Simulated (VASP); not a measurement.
Given:

```
CELL_PARAMETERS angstrom
      0.00000     3.09292     3.09292
      3.09292     0.00000     3.09292
      3.09292     3.09292     0.00000
ATOMIC_POSITIONS crystal
  In 0.97575 0.02425 0.97575
  As 0.25000 0.25000 0.25000
```

The numbers are results of PBE GGA, VASP's PBE PAW potentials (set 64) (plane waves; VASP), not measurements. Run with 480 eV cut-off, 10×10×10 Γ-centred mesh, first-order Methfessel-Paxton smearing of 0.10 eV, potentials In_d As.

### Question
Which forces act on the atoms, in eV/Å?

### Answer

```csv
atom,Fx,Fy,Fz
In1,0.000,0.986,0.000
As2,0.000,-0.986,0.000
```

### Question
Give the stress tensor in GPa (positive for a compressed cell).

### Answer

```
 0.65   0.00  -2.63
 0.00   0.14   0.00
-2.63   0.00   0.65
```
The pressure is its mean diagonal, 0.48 GPa.

The compound is InAs in the zinc blende structure. This cell was strained or had an atom moved on purpose.
